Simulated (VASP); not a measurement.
All values below come from optB88-vdW, VASP's PBE PAW potentials (set 64) (plane waves; VASP).

VASP input:

KPOINTS:
```
kpoints
0
G
  6 6 6
0 0 0
```

**INCAR**
```
AGGAC  =  0.0
ALGO  =  Normal
EDIFF  =  1E-6
EDIFFG  =  -0.01
ENCUT  =  520
GGA  =  BO
IBRION  =  2
ISIF  =  3
ISMEAR  =  0
LASPH  =  T
LCHARG  =  F
LMAXMIX  =  4
LREAL  =  F
LUSE_VDW  =  T
LWAVE  =  F
NELM  =  100
NSW  =  60
PARAM1  =  0.1833333333
PARAM2  =  0.22
PREC  =  Accurate
SIGMA  =  0.05
SYSTEM  =  KI
```

### POSCAR
```
KI
1.0
  0.0000000000   3.5350000000   3.5350000000
  3.5350000000   0.0000000000   3.5350000000
  3.5350000000   3.5350000000   0.0000000000
K I
1 1
Cartesian
  0.0000000000   0.0000000000   0.0000000000
  3.5350000000   3.5350000000   3.5350000000
```

POTCAR, in this order: K_sv I (PBE.64 set). Program: vasp_std.

The run wrote:

### OUTCAR
```
 ion  position               nearest neighbor table
   1  0.000  0.000  0.000-   2 3.54   2 3.54   2 3.54   2 3.54   2 3.54   2 3.54
   2  0.500  0.500  0.500-   1 3.54   1 3.54   1 3.54   1 3.54   1 3.54   1 3.54
  LATTYP: Found a face centered cubic cell.
 ALAT       =     7.0700000000
 Subroutine PRICEL returns:
 Original cell was already a primitive cell.
 Subroutine GETGRP returns: Found 48 space group operations
The static configuration has the point symmetry O_h .
The dynamic configuration has the point symmetry O_h .
 Subroutine INISYM returns: Found 48 space group operations
 Subroutine IBZKPT returns following result:
 Found     16 irreducible k-points:

 Following reciprocal coordinates:
            Coordinates               Weight
  0.000000  0.000000  0.000000      1.000000
  0.166667  0.000000  0.000000      8.000000
  0.333333  0.000000  0.000000      8.000000
  0.500000  0.000000  0.000000      4.000000
  0.166667  0.166667  0.000000      6.000000
  0.333333  0.166667  0.000000     24.000000
  0.500000  0.166667  0.000000     24.000000
 -0.333333  0.166667  0.000000     24.000000
 -0.166667  0.166667  0.000000     12.000000
  0.333333  0.333333  0.000000      6.000000
  0.500000  0.333333  0.000000     24.000000
 -0.333333  0.333333  0.000000     12.000000
  0.500000  0.500000  0.000000      3.000000
  0.500000  0.333333  0.166667     24.000000
 -0.333333  0.333333  0.166667     24.000000
 -0.333333  0.500000  0.166667     12.000000
   k-points           NKPTS =     16   k-points in BZ     NKDIM =     16   number of bands    NBANDS=     12
   number of dos      NEDOS =    301   number of ions     NIONS =      2
   total plane-waves  NPLWV =  64000
   dimension x,y,z NGX =    40 NGY =   40 NGZ =   40
   dimension x,y,z NGXF=    80 NGYF=   80 NGZF=   80
   ions per type =               1   1
   PREC   = accura    normal or accurate (medium, high low for compatibility)
   ISTART =      0    job   : 0-new  1-cont  2-samecut
   ICHARG =      2    charge: 1-file 2-atom 10-const
   ISPIN  =      1    spin polarized calculation?
   LNONCOLLINEAR =      F non collinear calculations
   LSORBIT =      F    spin-orbit coupling
   INIWAV =      1    electr: 0-lowe 1-rand  2-diag
   ENCUT  =  520.0 eV  38.22 Ry    6.18 a.u.   9.30  9.30  9.30*2*pi/ulx,y,z
   NELM   =    100;   NELMIN=  2; NELMDL= -5     # of ELM steps
   EDIFF  = 0.1E-05   stopping-criterion for ELM
   LREAL  =      F    real-space projection
   NLSPLINE    = F    spline interpolate recip. space projectors
   LMAXMIX     =    4 max onsite mixed and CHGCAR
   VOSKOWN=      0    Vosko Wilk Nusair interpolation
   EDIFFG = -.1E-01   stopping-criterion for IOM
   NSW    =     60    number of steps for IOM
   NBLOCK =      1;   KBLOCK =     60    inner block; outer block
   IBRION =      2    ionic relax: 0-MD 1-quasi-New 2-CG
   NFREE  =      1    steps in history (QN), initial steepest desc. (CG)
   ISIF   =      3    stress and relaxation
   ISYM   =      2    0-nonsym 1-usesym 2-fastsym
   TEIN   =    0.0    initial temperature
   TEBEG  =    0.0;   TEEND  =   0.0 temperature during run
   SMASS  =  -3.00    Nose mass-parameter (am)
   PSTRESS=    0.0 pullay stress
   NELECT =      16.0000    total number of electrons
   EFERMI =   0.00;   METHOD = LEGACY
   ISMEAR =     0;   SIGMA  =   0.05  broadening in eV -4-tet -1-fermi 0-gaus
   IALGO  =     38    algorithm
   LDIAG  =      T    sub-space diagonalisation (order eigenvalues)
   IMIX   =      4    mixing-type and parameters
     AMIX     =   0.40;   BMIX     =  1.00
     AMIX_MAG =   1.60;   BMIX_MAG =  1.00
     AMIN     =   0.10
   GGA     = BO    functional components
   VOSKOWN =     0    Vosko Wilk Nusair interpolation
   LHFCALC =     F    Hartree Fock is set to
...
```

### OSZICAR
```
       N       E                     dE             d eps       ncg     rms          rms(c)
DAV:   1     0.970466488844E+02    0.97047E+02   -0.66799E+03   384   0.114E+03
DAV:   2     0.417759208278E+01   -0.92869E+02   -0.88236E+02   472   0.251E+02
DAV:   3    -0.132717018942E+01   -0.55048E+01   -0.54842E+01   520   0.568E+01
DAV:   4    -0.165260799458E+01   -0.32544E+00   -0.32510E+00   692   0.111E+01
DAV:   5    -0.165343375431E+01   -0.82576E-03   -0.82574E-03   520   0.646E-01    0.366E+00
DAV:   6    -0.155161651675E+01    0.10182E+00   -0.14622E-01   476   0.227E+00    0.251E+00
DAV:   7    -0.153967122176E+01    0.11945E-01   -0.13578E-01   476   0.203E+00    0.783E-01
DAV:   8    -0.154227849263E+01   -0.26073E-02   -0.14165E-02   524   0.857E-01    0.729E-02
DAV:   9    -0.154254379796E+01   -0.26531E-03   -0.83386E-04   488   0.200E-01    0.793E-02
DAV:  10    -0.154262879182E+01   -0.84994E-04   -0.97132E-05   536   0.809E-02    0.181E-02
DAV:  11    -0.154262991561E+01   -0.11238E-05   -0.27308E-05   468   0.328E-02    0.874E-03
DAV:  12    -0.154262966643E+01    0.24918E-06   -0.21986E-06   468   0.133E-02
   1 F= -.15426297E+01 E0= -.15426297E+01  d E =-.154263E+01
       N       E                     dE             d eps       ncg     rms          rms(c)
DAV:   1    -0.155255108140E+01   -0.99212E-02   -0.19640E-01   464   0.419E+00    0.640E-01
DAV:   2    -0.154555533627E+01    0.69957E-02   -0.16286E-02   504   0.118E+00    0.238E-01
DAV:   3    -0.154359664733E+01    0.19587E-02   -0.55780E-03   664   0.590E-01    0.215E-01
DAV:   4    -0.154364748677E+01   -0.50839E-04   -0.18736E-04   668   0.879E-02    0.710E-02
DAV:   5    -0.154365114804E+01   -0.36613E-05   -0.20769E-04   728   0.855E-02    0.158E-02
DAV:   6    -0.154365138790E+01   -0.23986E-06   -0.14783E-06   404   0.126E-02
   2 F= -.15436514E+01 E0= -.15436514E+01  d E =-.102172E-02
       N       E                     dE             d eps       ncg     rms          rms(c)
DAV:   1    -0.154628412371E+01   -0.26330E-02   -0.52490E-02   472   0.217E+00    0.334E-01
DAV:   2    -0.154442356229E+01    0.18606E-02   -0.43712E-03   504   0.613E-01    0.124E-01
DAV:   3    -0.154390025753E+01    0.52330E-03   -0.14575E-03   672   0.302E-01    0.112E-01
DAV:   4    -0.154391464623E+01   -0.14389E-04   -0.51331E-05   672   0.432E-02    0.377E-02
DAV:   5    -0.154391728114E+01   -0.26349E-05   -0.55662E-05   728   0.441E-02    0.798E-03
DAV:   6    -0.154391732389E+01   -0.42748E-07   -0.35540E-07   312   0.641E-03
   3 F= -.15439173E+01 E0= -.15439173E+01  d E =-.128766E-02
       N       E                     dE             d eps       ncg     rms          rms(c)
DAV:   1    -0.155342425953E+01   -0.95070E-02   -0.21032E-01   468   0.435E+00    0.661E-01
DAV:   2    -0.154594434569E+01    0.74799E-02   -0.17448E-02   488   0.123E+00    0.248E-01
DAV:   3    -0.154383993448E+01    0.21044E-02   -0.60065E-03   664   0.615E-01    0.223E-01
DAV:   4    -0.154389552445E+01   -0.55590E-04   -0.20157E-04   668   0.926E-02    0.734E-02
DAV:   5    -0.154389925236E+01   -0.37279E-05   -0.22187E-04   712   0.887E-02    0.165E-02
DAV:   6    -0.154389961918E+01   -0.36683E-06   -0.15668E-06   400   0.130E-02
   4 F= -.15438996E+01 E0= -.15438996E+01  d E =-.126995E-02
       N       E                     dE             d eps       ncg     rms          rms(c)
DAV:   1    -0.154722909225E+01   -0.33298E-02   -0.70959E-02   464   0.254E+00    0.403E-01
DAV:   2    -0.154471691494E+01    0.25122E-02   -0.59412E-03   500   0.712E-01    0.147E-01
DAV:   3    -0.154399989785E+01    0.71702E-03   -0.19154E-03   664   0.346E-01    0.133E-01
DAV:   4    -0.154400451060E+01   -0.46127E-05   -0.73819E-05   684   0.454E-02    0.471E-02
DAV:   5    -0.154400050553E+01    0.40051E-05   -0.78283E-05   720   0.516E-02    0.914E-03
DAV:   6    -0.154400026250E+01    0.24302E-06   -0.49273E-07   316   0.747E-03
   5 F= -.15440003E+01 E0= -.15440003E+01  d E =-.137060E-02
```

File OUTCAR:
```
------------------------ aborting loop because EDIFF is reached ----------------------------------------
  FORCE on cell =-STRESS in cart. coord.  units (eV):
  Direction    XX          YY          ZZ          XY          YZ          ZX
  --------------------------------------------------------------------------------------
  Total       -0.0081014     -0.0081014     -0.0081014     -0.0000000      0.0000000      0.0000000
  in kB       -0.1497093     -0.1497093     -0.1497093     -0.0000000      0.0000000      0.0000000
  external PRESSURE =      -0.1497093 kB  Pullay stress =       0.0000000 kB
  volume of cell :       86.70
      direct lattice vectors                 reciprocal lattice vectors
    -0.000000000  3.512882709  3.512882709    -0.142333246  0.142333246  0.142333246
     3.512882709  0.000000000  3.512882709     0.142333246 -0.142333246  0.142333246
     3.512882709  3.512882709  0.000000000     0.142333246  0.142333246 -0.142333246
  FREE ENERGIE OF THE ION-ELECTRON SYSTEM (eV)
  ---------------------------------------------------
  free  energy   TOTEN  =        -1.5440002625 eV

  energy  without entropy=       -1.5440002625  energy(sigma->0) =       -1.54400026

 reached required accuracy - stopping structural energy minimisation
```
(Selected blocks of OUTCAR.)

### CONTCAR
```
KI
   1.00000000000000
    -0.0000000000000000    3.5128827091503934    3.5128827091503934
     3.5128827091503934    0.0000000000000000    3.5128827091503934
     3.5128827091503934    3.5128827091503934    0.0000000000000000
  K               I
     1     1
Direct
     0.0000000000000000    0.0000000000000000    0.0000000000000000
     0.5000000000000000    0.5000000000000000    0.5000000000000000
```

The compound is KI in the rock salt structure. This run relaxes it. Symmetry was kept, so distortions that lower it aren't found.
